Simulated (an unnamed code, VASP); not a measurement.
## ReOs2 (Os-Re-Os stack, (111) layers): VASP beside the unnamed code

One calculation is typed for both programs; each brings its own data sets. How far apart do they land? The cell is taken from a series of runs on this material, whose earlier steps may have relaxed, scaled, displaced or heated it; both programs get it as it stands.

Program: the unnamed code. Level of theory: plane waves, with VASP 6.6.1 beside it; PBE. Results are calculated unless marked as measured.

### Step 1. The structure

The cell holds 3 atoms: 2 Os and 1 Re. Cell: a = 2.703 Å, b = 2.703 Å, c = 32.781 Å, α = 90.0°, β = 90.0°, γ = 120.0°. It derives from ReOs2. Vacuum lies along c.

### Step 2. VASP: zone-centre phonons, PBE

Second derivatives magnify differences that forces hide, and they need a tight electronic threshold.

Lines of VASP's logs that name or quote its potential files are left out.

Input file INCAR:

```
SYSTEM = ReOs2
PREC = Accurate
ENCUT = 600
EDIFF = 1E-08
NELM = 120
ISMEAR = -1
SIGMA = 0.1
LREAL = .FALSE.
ALGO = Normal
GGA = PE
NBANDS = 17
LASPH = .TRUE.
LORBIT = 11
LWAVE = .FALSE.
LCHARG = .FALSE.
ISIF = 2
IBRION = 8
GGA_COMPAT = .FALSE.
NELMDL = -8
```

Input file POSCAR:

```
ReOs2
1.0
    2.7030601591     -0.0000028377      0.0000000000
   -1.3515276220      2.3409201846      0.0000000000
    0.0000000000      0.0000000000     32.7808944788
Os Re
2 1
Direct
    0.0000000000      0.0000000000      0.1699865834
    0.6666666667      0.3333333333      0.3025584842
    0.3333333333      0.6666666667      0.2362725338
```

Input file KPOINTS:

```
Automatic mesh
0
Gamma
18 18 1
0 0 0
```

PAW data sets: Os and Re (PBE family, release 64).

Launch:

```sh
export OMP_NUM_THREADS=4
mpirun -np 1 vasp_std
```

Numbers of over 12 decimals in the logs are rounded to 6 here.

Log:

```text
[banner, memory and clock lines left out]
running    1 mpi-ranks, on    1 nodes
 distrk:  each k-point on    1 cores,    1 groups
 distr:  one band on    1 cores,    1 groups
 Offloading initialized ...    1 GPUs detected
 POSCAR found type information on POSCAR OsRe
 POSCAR found :  2 types and       3 ions
 LDA part: xc-table for (Slater+PW92), standard interpolation
 POSCAR, INCAR and KPOINTS ok, starting setup
 FFT: planning ... GRIDC
 FFT: planning ... GRID_SOFT
 FFT: planning ... GRID
 WAVECAR not read
 entering main loop
       N       E                     dE             d eps       ncg     rms          rms(c)
DAV:   1     0.135765010139E+03    0.13577E+03   -0.90186E+03  1888   0.115E+03
DAV:   2    -0.215826551843E+02   -0.15735E+03   -0.14729E+03  2134   0.317E+02
DAV:   3    -0.341242256537E+02   -0.12542E+02   -0.11893E+02  2188   0.894E+01
DAV:   4    -0.348527829964E+02   -0.72856E+00   -0.68204E+00  2036   0.163E+01
DAV:   5    -0.349893891158E+02   -0.13661E+00   -0.12733E+00  2100   0.402E+00
DAV:   6    -0.349966392704E+02   -0.72502E-02   -0.71073E-02  2084   0.896E-01
DAV:   7    -0.349973882059E+02   -0.74894E-03   -0.71921E-03  1988   0.247E-01
DAV:   8    -0.349974297654E+02   -0.41560E-04   -0.39658E-04  1980   0.464E-02    0.382E+01
DAV:   9    -0.336682443813E+02    0.13292E+01   -0.53360E+00  2260   0.210E+01    0.182E+01
DAV:  10    -0.383442385553E+02   -0.46760E+01   -0.43271E+01  2428   0.118E+02    0.161E+01
DAV:  11    -0.328386179200E+02    0.55056E+01   -0.21374E+01  2460   0.898E+01    0.170E+00
DAV:  12    -0.328820255023E+02   -0.43408E-01   -0.73665E-01  2175   0.745E+00    0.959E-01
DAV:  13    -0.328777484098E+02    0.42771E-02   -0.15038E-02  2067   0.185E+00    0.109E+00
DAV:  14    -0.328776955541E+02    0.52856E-04   -0.15689E-02  2359   0.232E+00    0.102E+00
[...]
DAV:  27    -0.328679256619E+02   -0.36488E-06   -0.41568E-09   996   0.168E-03    0.795E-04
DAV:  28    -0.328679258218E+02   -0.15994E-06   -0.40125E-09  1012   0.116E-03    0.168E-04
DAV:  29    -0.328679258736E+02   -0.51803E-07   -0.66433E-10   742   0.138E-03    0.497E-04
DAV:  30    -0.328679259015E+02   -0.27827E-07   -0.10086E-10   734   0.591E-04    0.803E-05
DAV:  31    -0.328679259354E+02   -0.33946E-07   -0.15141E-10   734   0.139E-03    0.498E-04
DAV:  32    -0.328679259628E+02   -0.27358E-07    0.48487E-10   733   0.485E-04    0.110E-04
DAV:  33    -0.328679259916E+02   -0.28869E-07    0.20059E-10   768   0.672E-04    0.300E-04
DAV:  34    -0.328679259984E+02   -0.67594E-08    0.65103E-10   726   0.502E-04
   1 F= -.32867926E+02 E0= -.32820917E+02  d E =-.940180E-01
 Linear response reoptimize wavefunctions to high precision
DAV:   1    -0.328679260021E+02   -0.37471E-08    0.63898E-10   860   0.470E-04
DAV:   2    -0.328679260022E+02   -0.29104E-10    0.74978E-10   745   0.359E-04
 Linear response DOF=            4
 Linear response progress:
  Degree of freedom:   1/  4
       N       E                     dE             d eps       ncg     rms          rms(c)
RMM:   1    -0.186229461368E+00   -0.18623E+00   -0.67006E-02  8917   0.534E+00
RMM:   2    -0.189217325395E+00   -0.29879E-02   -0.49858E-03  8795   0.121E+00    0.134E-01
RMM:   3    -0.188293864022E+00    0.92346E-03   -0.12525E-03 11123   0.267E-01    0.819E-02
RMM:   4    -0.187318492286E+00    0.97537E-03   -0.94684E-04 11249   0.192E-01    0.138E-02
RMM:   5    -0.187364750994E+00   -0.46259E-04   -0.55955E-05 11912   0.404E-02    0.127E-02
RMM:   6    -0.187363676335E+00    0.10747E-05   -0.11667E-05 11009   0.200E-02    0.977E-03
RMM:   7    -0.187341566092E+00    0.22110E-04   -0.27280E-06 10713   0.120E-02    0.163E-03
RMM:   8    -0.187337675058E+00    0.38910E-05   -0.66040E-07 10424   0.684E-03    0.188E-03
RMM:   9    -0.187336183345E+00    0.14917E-05   -0.15744E-07 10319   0.387E-03    0.333E-04
RMM:  10    -0.187333447319E+00    0.27360E-05   -0.10838E-07 12905   0.134E-03    0.189E-04
RMM:  11    -0.187332818038E+00    0.62928E-06   -0.19946E-09 11055   0.707E-04    0.835E-05
RMM:  12    -0.187332588013E+00    0.23002E-06    0.24055E-08 13020   0.404E-04    0.201E-05
RMM:  13    -0.187332549848E+00    0.38165E-07    0.23153E-08 13084   0.336E-04    0.929E-06
RMM:  14    -0.187332531215E+00    0.18633E-07   -0.17149E-08 13312   0.309E-04    0.464E-06
RMM:  15    -0.187332541459E+00   -0.10244E-07    0.14949E-08 13931   0.313E-04    0.168E-06
RMM:  16    -0.187332545287E+00   -0.38289E-08    0.60120E-09 13901   0.319E-04    0.969E-07
 first order change of Fermi-energy   0.31464E-03
 force on displaced ion       1 direction 1 :  -3.998   0.000   0.001
 Linear response progress:
  Degree of freedom:   2/  4
       N       E                     dE             d eps       ncg     rms          rms(c)
RMM:   1    -0.278221360691E+00   -0.27822E+00   -0.24972E-03  1706   0.136E+01
RMM:   2    -0.292566085297E+00   -0.14345E-01   -0.17113E-02  2271   0.174E+00    0.339E-01
RMM:   3    -0.294189260442E+00   -0.16232E-02   -0.17204E-03  2017   0.572E-01    0.410E-01
RMM:   4    -0.292682047732E+00    0.15072E-02   -0.59384E-04  2004   0.327E-01    0.268E-01
RMM:   5    -0.294878913660E+00   -0.21969E-02   -0.16022E-03  2385   0.502E-01    0.274E-01
RMM:   6    -0.292942653518E+00    0.19363E-02   -0.74531E-04  2223   0.488E-01    0.388E-02
RMM:   7    -0.292952008665E+00   -0.93551E-05   -0.37109E-04  2810   0.984E-02    0.321E-02
RMM:   8    -0.292839761992E+00    0.11225E-03   -0.27403E-05  2029   0.925E-02    0.898E-03
RMM:   9    -0.292791393564E+00    0.48368E-04   -0.19507E-05  2826   0.254E-02    0.347E-03
RMM:  10    -0.292789358465E+00    0.20351E-05   -0.17490E-06  2629   0.909E-03    0.144E-03
RMM:  11    -0.292779454478E+00    0.99040E-05   -0.43167E-07  2806   0.354E-03    0.787E-04
RMM:  12    -0.292777294426E+00    0.21601E-05    0.43856E-08  2246   0.294E-03    0.702E-04
RMM:  13    -0.292775788014E+00    0.15064E-05   -0.11895E-07  2871   0.106E-03    0.101E-04
RMM:  14    -0.292776432757E+00   -0.64474E-06    0.11381E-08  2763   0.554E-04    0.514E-05
RMM:  15    -0.292776059918E+00    0.37284E-06   -0.49659E-08  2685   0.409E-04    0.400E-05
RMM:  16    -0.292776444633E+00   -0.38471E-06   -0.16980E-08  2638   0.409E-04    0.346E-05
RMM:  17    -0.292776141533E+00    0.30310E-06   -0.27252E-08  3030   0.357E-04    0.149E-05
RMM:  18    -0.292776154072E+00   -0.12540E-07   -0.58817E-08  2709   0.359E-04    0.740E-06
RMM:  19    -0.292776105260E+00    0.48812E-07   -0.24697E-08  3227   0.307E-04    0.346E-06
RMM:  20    -0.292776086552E+00    0.18709E-07    0.91931E-09  2993   0.309E-04    0.197E-06
RMM:  21    -0.292776091146E+00   -0.45945E-08    0.60494E-08  3313   0.305E-04    0.192E-06
 first order change of Fermi-energy   0.17410E+00
 force on displaced ion       1 direction 3 :   0.000  -0.000 -11.739
 Linear response progress:
  Degree of freedom:   3/  4
       N       E                     dE             d eps       ncg     rms          rms(c)
RMM:   1    -0.751765514041E-01   -0.75177E-01   -0.78215E+00  3138   0.166E+02
RMM:   2    -0.141932322493E+00   -0.66756E-01   -0.74234E-02  6833   0.253E+00    0.135E-01
RMM:   3    -0.141575322392E+00    0.35700E-03   -0.19656E-03  7004   0.353E-01    0.863E-02
RMM:   4    -0.140885790998E+00    0.68953E-03   -0.12272E-03  6988   0.305E-01    0.203E-02
RMM:   5    -0.140914600400E+00   -0.28809E-04   -0.95442E-05  7474   0.615E-02    0.120E-02
RMM:   6    -0.140912123771E+00    0.24766E-05   -0.16738E-05  6979   0.309E-02    0.565E-03
RMM:   7    -0.140909997843E+00    0.21259E-05   -0.44017E-06  6317   0.189E-02    0.342E-03
RMM:   8    -0.140907783404E+00    0.22144E-05   -0.18188E-06  7231   0.795E-03    0.521E-04
RMM:   9    -0.140906986460E+00    0.79694E-06   -0.10368E-06  7685   0.268E-03    0.356E-04
RMM:  10    -0.140906317382E+00    0.66908E-06    0.96251E-07  7537   0.117E-03    0.603E-05
RMM:  11    -0.140906230291E+00    0.87091E-07    0.38753E-06  8045   0.560E-04    0.357E-05
RMM:  12    -0.140906218255E+00    0.12036E-07    0.22983E-06  7825   0.402E-04    0.124E-05
RMM:  13    -0.140906197984E+00    0.20271E-07    0.16435E-06  7872   0.351E-04    0.515E-06
RMM:  14    -0.140906190489E+00    0.74945E-08    0.11412E-06  8067   0.331E-04    0.329E-06
RMM:  15    -0.140906182804E+00    0.76856E-08    0.76668E-07  8069   0.326E-04    0.252E-06
RMM:  16    -0.140906177314E+00    0.54892E-08    0.66787E-07  7927   0.325E-04    0.140E-06
RMM:  17    -0.140906169589E+00    0.77257E-08    0.45232E-07  8062   0.323E-04    0.395E-07
RMM:  18    -0.140906169130E+00    0.45855E-09    0.34554E-07  7826   0.323E-04    0.328E-07
RMM:  19    -0.140906168907E+00    0.22275E-09    0.23649E-07  7799   0.319E-04    0.309E-07
RMM:  20    -0.140906167818E+00    0.10897E-08    0.16628E-07  7608   0.317E-04    0.347E-07
 first order change of Fermi-energy   0.24167E-02
 force on displaced ion       3 direction 1 :  -6.949   0.000   0.000
 Linear response progress:
  Degree of freedom:   4/  4
       N       E                     dE             d eps       ncg     rms          rms(c)
RMM:   1    -0.157725163190E+00   -0.15773E+00   -0.71921E+00  1299   0.163E+02
RMM:   2    -0.226573626340E+00   -0.68848E-01   -0.73205E-02  2672   0.284E+00    0.277E-01
RMM:   3    -0.226829677052E+00   -0.25605E-03   -0.47975E-03  2904   0.462E-01    0.201E-01
RMM:   4    -0.230354139051E+00   -0.35245E-02   -0.20983E-03  2802   0.462E-01    0.381E-01
RMM:   5    -0.226447730344E+00    0.39064E-02   -0.94106E-04  2821   0.312E-01    0.367E-02
RMM:   6    -0.226538843164E+00   -0.91113E-04   -0.22492E-04  3133   0.635E-02    0.235E-02
RMM:   7    -0.226532214399E+00    0.66288E-05   -0.21136E-05  2599   0.493E-02    0.135E-02
RMM:   8    -0.226531614006E+00    0.60039E-06   -0.13132E-05  2624   0.295E-02    0.258E-03
RMM:   9    -0.226528119589E+00    0.34944E-05   -0.75849E-06  3133   0.946E-03    0.156E-03
RMM:  10    -0.226526303848E+00    0.18157E-05   -0.61577E-07  2920   0.367E-03    0.646E-04
RMM:  11    -0.226525304365E+00    0.99948E-06   -0.72380E-08  3058   0.156E-03    0.201E-04
RMM:  12    -0.226524880112E+00    0.42425E-06    0.96012E-08  3131   0.921E-04    0.990E-05
RMM:  13    -0.226524545692E+00    0.33442E-06    0.27953E-08  3060   0.593E-04    0.497E-05
RMM:  14    -0.226524648915E+00   -0.10322E-06    0.67405E-08  3208   0.403E-04    0.619E-05
RMM:  15    -0.226524708310E+00   -0.59394E-07    0.15466E-07  3175   0.424E-04    0.309E-05
RMM:  16    -0.226524723402E+00   -0.15093E-07    0.11524E-07  3115   0.361E-04    0.133E-05
RMM:  17    -0.226524726367E+00   -0.29650E-08    0.81411E-08  3269   0.315E-04    0.621E-06
 first order change of Fermi-energy   0.49603E-02
 force on displaced ion       3 direction 3 :  -0.000   0.000 -16.976
 Linear response finished
```

OUTCAR, selected parts (step 2):

```text
ion  position               nearest neighbor table
   1  0.000  0.000  0.170-   3 2.68   3 2.68   3 2.68
   2  0.667  0.333  0.303-   3 2.68   3 2.68   3 2.68
   3  0.333  0.667  0.236-   1 2.68   2 2.68   2 2.68   1 2.68   1 2.68   2 2.68

  LATTYP: Found a hexagonal cell.
 ALAT       =     2.7030601591
 C/A-ratio  =    12.1273270106

 Subroutine GETGRP returns: Found 12 space group operations
 (whereof  6 operations were pure point group operations)

The static configuration has the point symmetry C_3v.
 The point group associated with its full space group is D_3d.

 Found     37 irreducible k-points:

   k-points           NKPTS =     37   k-points in BZ     NKDIM =     37   number of bands    NBANDS=     17

   dimension x,y,z NGX =    24 NGY =   24 NGZ =  270
   dimension x,y,z NGXF=    48 NGYF=   48 NGZF=  540

   ENCUT  =  600.0 eV  44.10 Ry    6.64 a.u.   5.40  5.40 65.47*2*pi/ulx,y,z

   NELECT =      23.0000    total number of electrons

 k-points in reciprocal lattice and weights: Automatic mesh
   0.00000000  0.00000000  0.00000000       0.003
   0.05555556  0.00000000  0.00000000       0.019
   0.11111111  0.00000000  0.00000000       0.019
   0.16666667  0.00000000  0.00000000       0.019
   0.22222222  0.00000000  0.00000000       0.019
   0.27777778  0.00000000  0.00000000       0.019
   0.33333333  0.00000000  0.00000000       0.019
   0.38888889  0.00000000  0.00000000       0.019
   0.44444444  0.00000000  0.00000000       0.019
[...]
0.33333333  0.27777778  0.00000000       0.037
   0.33333333  0.33333333  0.00000000       0.006

 average (electrostatic) potential at core
       1 -54.4042       2 -54.4042       3 -49.8056

  Total        0.2049551      0.2049551     -0.1966705      0.0000000      0.0000000     -0.0000000
  in kB        1.5830930      1.5830930     -1.5191020      0.0000000      0.0000000     -0.0000000
  external PRESSURE =       0.5490280 kB  Pullay stress =       0.0000000 kB

  energy-cutoff  :      600.00
  volume of cell :      207.43
      direct lattice vectors                 reciprocal lattice vectors
     2.703060159 -0.000002838  0.000000000     0.369951295  0.213590962 -0.000000000
    -1.351527622  2.340920185  0.000000000     0.000000448  0.427182700 -0.000000000
     0.000000000  0.000000000 32.780894479    -0.000000000 -0.000000000  0.030505574

 POSITION                                       TOTAL-FORCE (eV/Angst)
 -----------------------------------------------------------------------------------
      0.00000      0.00000      5.57231        -0.000000      0.000000      0.041864
      1.35153      0.78030      9.91814         0.000000     -0.000000     -0.041864
      0.00000      1.56061      7.74522        -0.000000      0.000000     -0.000000
 -----------------------------------------------------------------------------------
    total drift:                               -0.000000      0.000000      0.000014

 Eigenvectors and eigenvalues of the dynamical matrix
 ----------------------------------------------------

   1 f  =    5.760345 THz    36.193315 2PiTHz  192.144427 cm-1    23.822862 meV
             X         Y         Z           dx          dy          dz
      0.000000  0.000000  5.572312    -0.000000    0.000000   -0.405273
      1.351531  0.780305  9.918138    -0.000000    0.000000   -0.405273
      0.000002  1.560613  7.745225     0.000000   -0.000000    0.819456

   2 f  =    4.389633 THz    27.580877 2PiTHz  146.422394 cm-1    18.154055 meV
             X         Y         Z           dx          dy          dz
      0.000000  0.000000  5.572312     0.000000   -0.000000    0.707107
      1.351531  0.780305  9.918138     0.000000    0.000000   -0.707107
      0.000002  1.560613  7.745225    -0.000000    0.000000   -0.000000

   3 f  =    3.685031 THz    23.153735 2PiTHz  122.919413 cm-1    15.240058 meV
             X         Y         Z           dx          dy          dz
      0.000000  0.000000  5.572312    -0.227615   -0.335237    0.000000
      1.351531  0.780305  9.918138    -0.227615   -0.335237    0.000000
      0.000002  1.560613  7.745225     0.460347    0.678009    0.000000

   4 f  =    3.685031 THz    23.153735 2PiTHz  122.919413 cm-1    15.240058 meV
             X         Y         Z           dx          dy          dz
      0.000000  0.000000  5.572312    -0.335237    0.227615   -0.000000
      1.351531  0.780305  9.918138    -0.335237    0.227615   -0.000000
      0.000002  1.560613  7.745225     0.678009   -0.460347   -0.000000

   5 f  =    2.411509 THz    15.151959 2PiTHz   80.439287 cm-1     9.973196 meV
             X         Y         Z           dx          dy          dz
      0.000000  0.000000  5.572312     0.397210    0.584999    0.000000
      1.351531  0.780305  9.918138    -0.397210   -0.584999   -0.000000
      0.000002  1.560613  7.745225     0.000000    0.000000    0.000000

   6 f  =    2.411509 THz    15.151959 2PiTHz   80.439287 cm-1     9.973196 meV
             X         Y         Z           dx          dy          dz
      0.000000  0.000000  5.572312     0.584999   -0.397210   -0.000000
      1.351531  0.780305  9.918138    -0.584999    0.397210    0.000000
      0.000002  1.560613  7.745225     0.000000   -0.000000   -0.000000

   7 f/i=    0.000879 THz     0.005525 2PiTHz    0.029333 cm-1     0.003637 meV
             X         Y         Z           dx          dy          dz
      0.000000  0.000000  5.572312     0.000000   -0.000000   -0.579443
      1.351531  0.780305  9.918138     0.000000   -0.000000   -0.579443
      0.000002  1.560613  7.745225     0.000000   -0.000000   -0.573142

   8 f/i=    0.000984 THz     0.006184 2PiTHz    0.032827 cm-1     0.004070 meV
             X         Y         Z           dx          dy          dz
      0.000000  0.000000  5.572312    -0.465639   -0.344947    0.000000
      1.351531  0.780305  9.918138    -0.465639   -0.344947    0.000000
      0.000002  1.560613  7.745225    -0.460463   -0.341113    0.000000

   9 f/i=    0.000984 THz     0.006184 2PiTHz    0.032827 cm-1     0.004070 meV
             X         Y         Z           dx          dy          dz
      0.000000  0.000000  5.572312     0.344947   -0.465639    0.000000
      1.351531  0.780305  9.918138     0.344947   -0.465639    0.000000
      0.000002  1.560613  7.745225     0.341113   -0.460463    0.000000

 ELASTIC MODULI CONTR FROM IONIC RELAXATION (kBar)
 Direction    XX          YY          ZZ          XY          YZ          ZX
 --------------------------------------------------------------------------------
 XX        -129.4205   -108.0323   -361.0282     -0.0000     57.4780      0.0002
 YY        -108.0323   -129.4205   -361.0282     -0.0000    -57.4780     -0.0002
 ZZ        -361.0282   -361.0282  -1097.8298     -0.0000      0.0000      0.0000
 XY          -0.0000     -0.0000     -0.0000    -10.6941     -0.0002     49.7958
 YZ          57.4780    -57.4780      0.0000     -0.0002   -308.9301     -0.0000
 ZX           0.0002     -0.0002      0.0000     49.7958     -0.0000   -231.8682
 --------------------------------------------------------------------------------
```

This run has no spin polarisation. Its electron count is odd, so without a moment it is a metal by construction. The data set Re keeps the semicore shell frozen, which is cheaper and a little less accurate.

[end of part 1 of 2]

[Lines on the potential files, build, host, timing and source positions are cut from VASP's logs without a mark.]

[Logs are printed without paths, hosts, clocks, repeated set-up lines and the standing remarks that a program may print on its own settings, such as how far it seeks lower states.]

[Hosts, paths, dates, database ids (printed as entryN), source tags and the programs' standing remarks are cut or masked in the printed files.]

[VASP runs that did not converge can be left out without a line of their own.]
